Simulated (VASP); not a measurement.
## CaBeBC: relaxation of cell and atoms with PBE

The system is CaBeBC.

```
CELL_PARAMETERS angstrom
3.30873 0.00000 0.00000
-1.65436 2.86544 0.00000
0.00000 0.00000 5.13044
ATOMIC_POSITIONS crystal
Ca 0.33333 0.66667 0.52855
Be 0.00000 0.00000 0.97873
B 0.66667 0.33333 0.14802
C 0.66667 0.33333 0.86833
```

The cell was built by a generator and needn't be a form met in nature.

```
Program                : VASP 6.6.1
Task                   : relaxation of cell and atoms
Functional             : PBE
Potentials or basis    : VASP PAW PBE potentials, release 64 (Ca_sv, Be, B_s, C_s)
Cutoff                 : 900 eV
k mesh                 : 7 × 7 × 4
Occupations            : fermi-dirac, width 0.05 eV
Spin                   : no spin polarisation
Further INCAR settings : ALGO = Fast; EDIFF = 1e-07; IBRION = 2; EDIFFG = -0.01; NSW = 60; ISIF = 3
```

```
Relaxed volume                         : 12.21 Å³/atom
Relaxed cell                           : a = 3.313 Å, b = 3.313 Å, c = 5.137 Å, α = 90.00°, β = 90.00°, γ = 120.00°
Space group after relaxing (to 0.05 Å) : P3m1 (No. 156)
Energy gained by relaxing              : 0.1 meV/atom
Ionic steps                            : 8
Pressure after relaxing                : 0.0 GPa
Largest force after relaxing           : 0.006 eV/Å
Band gap on the k mesh                 : none (metal or under the smearing width)
```

Forces in eV/Å, atoms in the order of the input:
```
Ca   0.000  0.000 -0.001
Be   0.000  0.000 -0.006
B    0.000  0.000  0.004
C    0.000  0.000  0.003
```

The path:
| step | energy change (eV) | largest force (eV/Å) | pressure (GPa) | volume (Å³) |
| --- | --- | --- | --- | --- |
| 1 | 0.0000 | 0.0988 | 0.17 | 48.64 |
| 2 | 0.0005 | 0.2729 | -0.15 | 48.73 |
| 3 | -0.0004 | 0.0555 | 0.22 | 48.68 |
| 4 | -0.0004 | 0.0193 | 0.28 | 48.67 |
| 5 | -0.0005 | 0.0822 | -0.09 | 48.82 |
| 6 | -0.0005 | 0.0631 | 0.02 | 48.78 |
| 7 | -0.0006 | 0.0247 | -0.01 | 48.85 |
| 8 | -0.0006 | 0.0060 | 0.00 | 48.83 |

Final structure:
```
Ca Be B C
1.0
     3.31321    0.00001   -0.00001
    -1.65659    2.86932    0.00001
    -0.00001    0.00001    5.13664
Ca Be B C
1 1 1 1
Direct
  0.33332 0.66668 0.52883
  0.00001 0.00000 0.97845
  0.66667 0.33333 0.14816
  0.66667 0.33333 0.86819
```

Levels at points of the mesh, in eV from the Fermi level:
```csv
k point,band 7,band 8,band 9,band 10,band 11,band 12
"(0.00, 0.00, 0.00)",-3.89,-1.45,-1.45,2.40,4.43,4.43
"(0.00, 0.00, 0.50)",-1.69,-1.36,-1.36,1.52,3.31,3.31
```

It took 16 min on 1 thread of AMD EPYC 9R45 (Zen 5), on a shared host, peak memory 0.29 GiB.
